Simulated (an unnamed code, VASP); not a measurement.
# PtSe2 in two plane-wave programs, part 2 of 2

One calculation is typed for both programs; each brings its own data sets. How far apart do they land? The cell is taken from a series of runs on this material, whose earlier steps may have relaxed, scaled, displaced or heated it; both programs get it as it stands.

VASP 6.6.1 and the unnamed code.

So far: The starting structure; VASP: zone-centre phonons, PBE.

**3. The unnamed code: zone-centre phonons, PBE**

Level of this step: the unnamed code beside VASP: Kohn-Sham DFT, plane waves, PBE (unnamed code).

The unnamed code runs on its PAW soft_1 files.

The same cell, functional, mesh and smearing now go to the unnamed code, which takes its cutoff from its data sets.

input.yaml

```yaml
crystal:
  lattice:
    - [3.7083653215, 0.0, 0.0]
    - [-1.8541826607, 3.1485672303, 0.0]
    - [0.0, 0.0, 30.46]
  atoms:
    - { symbol: Pt, position: [0.3296133982, 0.6592267964, 0.3282994091] }
    - { symbol: Se, position: [0.6685266342, 0.3370532685, 0.3759417254] }
    - { symbol: Se, position: [0.6685266342, 0.3370532685, 0.2806570928] }
  periodic: [true, true, false]
kpoints:
  mp_grid: { grid: [15, 15, 1] }
hamiltonian:
  xc: pbe
  pseudopotentials: { kind: paw, paw: { folder: soft_1 } }
scf:
  occupations: { method: methfessel_paxton, width: 0.2 }
output:
  eigenvalues: true
phonons:
  method: dfpt
```

On the command line:

```
> dft run input.yaml --threads 4 --pin off --max-ram 16384MiB --backend cpu --events-out ev --progress --plain --runs-dir out
```

Numbers of over 12 decimals in the logs are rounded to 6 here.

What it wrote:

```text
Warning: crystal.symmetry: narrowed to the stabiliser of the run's FFT grids — unitary ops 4 → 2. A phonons.method: dfpt run fills in the rows of the dynamical matrix that it does not solve by its symmetry operations, which is exact only for operations that map its FFT grids onto themselves: filled in by any other, the frequencies could depend on the order in which like atoms are typed, or, by more than the grids' own error, on where the crystal sits among the grids' points. Excluded: 2 operations. The run can therefore solve more perturbations, solve them on more k-points, or both, and cost more. [rest of the remark cut]
Engine: dft, aarch64-unknown-linux-gnu
Pseudopotentials: kind: paw
Pseudopotential: Pt, paw, valence charge 18, recommended cutoff 420 eV (normal), soft_1/Pt.paw
Pseudopotential: Se, paw, valence charge 16, recommended cutoff 420 eV (normal), soft_1/Se.paw
Functional definition: PBE
  parameter kappa = 0.804
  parameter beta = 0.066725
  exchange = pbe_x(kappa = kappa, mu = beta*pi^2/3)
  correlation = pbe_c(beta = beta)
Crystal: 3 atoms, lattice volume = 355.652 Å³
Basis set: ecut = 420 eV, 6921 PW (Γ), exchange–correlation on 50×50×432 points (8 copies of the dense FFT grid, shifted against one another)
Bands: 30, of which v1, the nominal top of the filled ones, is band 25 counted from 1 (24 counted from 0)
Symmetry: 4 space group operations
k-points: 64 of 225 (irreducible under 2 space group operations, time reversal used)
Non-local potential: Pt, projectors of the file, l = 0: 3, l = 1: 2, l = 2: 2, l = 3: 1
Non-local potential: Se, projectors of the file, l = 0: 2, l = 1: 2, l = 2: 3, l = 3: 1
PAW form: soft (Blöchl's): semilocal exchange-correlation on the pseudo side does not see the compensation charge
PAW one-centre angular grid: Pt, 590 points (default); XC on 64 Gauss nodes
PAW one-centre angular grid: Se, 590 points (default); XC on 64 Gauss nodes
Initial density: superposition of atomic densities (neutral atoms: chi_scale 0, normalization atom)
Initial wavefunctions: pseudopotential atomic-orbital guess
Functional: x = pbe(κ = 0.804, μ = 0.219515), c = pbe(β = 0.066725)
SCF iter   1: F=—  HF=-23463.235202 eV  |F-HF|=—  |Δ(HF+E_count)|=         —  Δρ=2.79e-2  dr2=3.01e0  ethr=3.10e-3  ⟨swp⟩=11.5  Hψ=10994  notcnv=0
preconditioner: auto → LDOS  [metal: Δε(μ)=0.013 eV  Ē_g=8.789 eV  σ=0.200 eV  W_gap=0.05  n_scr=22 (ndim 8)  ℏωp=9.2 eV  f_vac=0.781  D(μ)=2.47/eV (n_scr^D=10)  β→1.0]
SCF iter   2: F=—  HF=-23462.778540 eV  |F-HF|=—  |Δ(HF+E_count)|=   4.57e-1  S|Δr|=    0.00e0  Δρ=8.03e-3  dr2=2.50e-1  ethr=3.10e-3  ⟨swp⟩=3.0  Hψ=5044  notcnv=0
SCF iter   3: F=—  HF=-23462.720082 eV  |F-HF|=—  |Δ(HF+E_count)|=   5.85e-2  S|Δr|=    0.00e0  Δρ=3.54e-3  dr2=5.90e-2  ethr=5.00e-4  ⟨swp⟩=3.0  Hψ=4480  notcnv=0
SCF iter   4: F=—  HF=-23462.703251 eV  |F-HF|=—  |Δ(HF+E_count)|=   1.68e-2  S|Δr|=    0.00e0  Δρ=1.33e-3  dr2=7.32e-3  ethr=1.18e-4  ⟨swp⟩=4.0  Hψ=5196  notcnv=0
SCF iter   5: F=—  HF=-23462.701817 eV  |F-HF|=—  |Δ(HF+E_count)|=   1.43e-3  S|Δr|=    0.00e0  Δρ=2.31e-4  dr2=2.20e-4  ethr=1.46e-5  ⟨swp⟩=2.6  Hψ=3207  notcnv=0
SCF iter   6: F=—  HF=-23462.701838 eV  |F-HF|=—  |Δ(HF+E_count)|=   2.09e-5  S|Δr|=    0.00e0  Δρ=5.07e-5  dr2=1.35e-5  ethr=4.39e-7  ⟨swp⟩=3.0  Hψ=3674  notcnv=0
SCF iter   7: F=—  HF=-23462.701841 eV  |F-HF|=—  |Δ(HF+E_count)|=   3.21e-6  S|Δr|=    0.00e0  Δρ=6.28e-6  dr2=1.53e-7  ethr=2.70e-8  ⟨swp⟩=3.3  Hψ=3699  notcnv=0
SCF iter   8: F=—  HF=-23462.701939 eV  |F-HF|=—  |Δ(HF+E_count)|=   9.85e-5  S|Δr|=    0.00e0  Δρ=1.39e-6  dr2=8.83e-9  ethr=3.07e-10  ⟨swp⟩=3.9  Hψ=4727  notcnv=0
SCF iter   9: F=—  HF=-23462.701939 eV  |F-HF|=—  |Δ(HF+E_count)|=   2.77e-8  S|Δr|=    0.00e0  Δρ=4.04e-7  dr2=6.76e-10  ethr=1.77e-11  ⟨swp⟩=3.2  Hψ=4201  notcnv=0
SCF iter  10: F=—  HF=-23462.701939 eV  |F-HF|=—  |Δ(HF+E_count)|=   1.19e-8  S|Δr|=    0.00e0  Δρ=1.11e-7  dr2=6.25e-11  ethr=1.35e-12  ⟨swp⟩=3.2  Hψ=3574  notcnv=0
SCF iter  11: F=-23462.701939 eV  HF=-23462.701939 eV  |F-HF|=1.02e-10  |Δ(HF+E_count)|=  4.47e-10  S|Δr|=    0.00e0  Δρ=4.43e-8  dr2=8.39e-12  ethr=1.00e-12  ⟨swp⟩=15.3  Hψ=14144  notcnv=0
SCF 1 converged in 11 iterations: F = -23462.701939 eV  dr2 = 8.39e-12
  greatest PAW one-centre occupation: 1.000 electrons in one spin orbital (limit 2), on the Pt atom at site 0 (counted from 0), in its partial waves of l = 0
DFPT response loops at Γ: preconditioner auto → none (partly filled bands, converged f_vac=0.783); β = 0.50; Broyden in place of MSR1
SCF converged after 11 iterations
Stability not checked: this state was not tested for a lower state beside it, because cold or Methfessel-Paxton smearing, or corrected tetrahedra, fill the levels in a way that the test cannot read (fill_not_monotonic; see scf.lower_state_search)
Free energy (F): -23462.701939 eV
Harris-Foulkes:  -23462.701939 eV  (|F-HF|=1.02e-10)
Internal energy: -23462.700032 eV  (E = F + TS)
E sigma→0 (E₀):  -23462.701462 eV
Entropy (-TS):   -0.001908 eV (-0.636 meV/atom)
Fermi energy:    -4.691048 eV
Step filling:    the computed levels leave a gap of 0.0173 eV = 0.1 smearing widths at the electron count; against every level under it full and every level over it empty, smearing changes F+E_penalty+E_count by -1.356 meV and its σ→0 estimate by -0.879 meV
--- Per-component energies (eV) ---
  E_band       = -1842.862655
  E_kinetic    = 814.792152
  E_local      = -126836.212361  (includes V_loc(G=0)·N_el)
  E_nonlocal   = -502.826539
  E_hartree    = 62913.418822
  E_xc         = -400.354098
  E_vxc        = -449.205189  (∫ρ·V_xc dr)
  E_paw        = -13745.258717  (= ΣΔE_a)
  E_vpaw       = -696.248793  (= ΣTr[D̂ρ^β])
  E_aug_tail   = 0.000385  (compensation charges beyond the density's cutoff)
  E_ewald      = 54293.740323
  E_smearing   = -0.001908  (= −TS)
  E_closure    = -0.000000  (closes the sum)
  Σ components = -23462.701939   (vs F -23462.701939, Δ=0.00e0)
--- Band table (eV; the first three rows and the last of 64) ---
  k-point 0: bands = [... 21 lower, -7.1415, -6.0521, -4.2202, -4.1096, -4.0489, -3.8513, -2.2097, -0.4209, ... 1 higher]
  k-point 1: bands = [... 21 lower, -7.1896, -5.9966, -4.4055, -4.1493, -4.1002, -4.0677, -1.8960 (-1.8960°), -0.3543, ... 1 higher]
  k-point 2: bands = [... 21 lower, -7.3336, -5.9066, -4.7679, -4.5662, -4.4222, -3.9551, -1.2791 (-1.2791°), -0.1616, ... 1 higher]
  k-point 63: bands = [... 21 lower, -8.1017, -7.1284, -6.9915, -5.5850, -4.3800, -3.4682, -0.3579, 1.4087, ... 1 higher]
  ° read free of the cell's end (the report's vacuum.weakly_bound_levels)
--- Phonons (Γ-DFPT): 9 representative perturbations + reference, on 64 of 225 k-points (Σ response iterations 49) ---
  ASR residual: 7.551e-5 → 0.000e0 eV/Å²; symmetrization residual: 2.265e-5 eV/Å²
  The last average, over the group as it would stand without the narrowing to the FFT grids, took up to 1.820e-5 eV/Å² of the zone centre's force constants
  ASR residual per site (eV/Å²): 7.55e-5 2.26e-5 2.26e-5
  Γ frequencies (cm⁻¹): 0.00 0.00 0.00 97.58 101.38 102.57 104.37 126.40 190.70
  non-analytic LO–TO correction: not included (Born effective charges unavailable; polar crystals: no LO–TO splitting at Γ)
```

Run time: 4.9 min. Hardware: 4 threads of Arm Neoverse V1, shared host; peak memory 2.3 GiB.

**4. Comparison**

Known differences besides the potentials themselves: the unnamed code cuts the interaction across the vacuum, VASP repeats the sheet without a dipole correction; the data sets hold 50 valence electrons in the unnamed code (on its PAW soft_1 files) and 22 in VASP; the cutoff is 420 eV in the unnamed code and 500 eV in VASP. Total energies have different zeros and are not compared.

The two programs side by side:

```csv
quantity,unnamed code,VASP,difference
optical mode 1 (cm⁻¹),97.6,98.6,-1.06 %
optical mode 2 (cm⁻¹),101.4,102.9,-1.50 %
optical mode 3 (cm⁻¹),102.6,104.6,-1.97 %
optical mode 4 (cm⁻¹),104.4,105.5,-1.09 %
optical mode 5 (cm⁻¹),126.4,132.7,-4.74 %
optical mode 6 (cm⁻¹),190.7,191.3,-0.33 %
```

Modes are paired by rising frequency, not by their patterns, so a pair may set unlike modes beside each other; they are those without the splitting of longitudinal modes. Where the cell holds vacuum, a pressure given here is an average over it and none of the material.

**5. Outcome**

- r.m.s. difference of the optical zone-centre modes, each program's sorted by frequency (zone-centre phonons, PBE): 2.9 cm⁻¹
- difference in optical mode 5 (zone-centre phonons, PBE): -4.7 %

In words: The r.m.s. difference of the optical zone-centre modes, each program's sorted by frequency is 2.9 cm⁻¹ (zone-centre phonons, PBE). The data sets hold unlike numbers of valence electrons (50 in the unnamed code and 22 in VASP), so part of the differences may come from the potentials. Among the rows given in per cent, the largest difference of the zone-centre phonons, PBE pair is in optical mode 5, -4.7 %. Such differences can come from data sets, numerical settings and the points named under the comparisons, not from the functional's error against experiment.

[Lines on the potential files, build, host, timing and source positions are cut from VASP's logs without a mark.]

[Logs are printed without paths, hosts, clocks, repeated set-up lines and the standing remarks that a program may print on its own settings, such as how far it seeks lower states.]

[Hosts, paths, dates, database ids (printed as entryN), source tags and the programs' standing remarks are cut or masked in the printed files.]

[VASP runs that did not converge can be left out without a line of their own.]
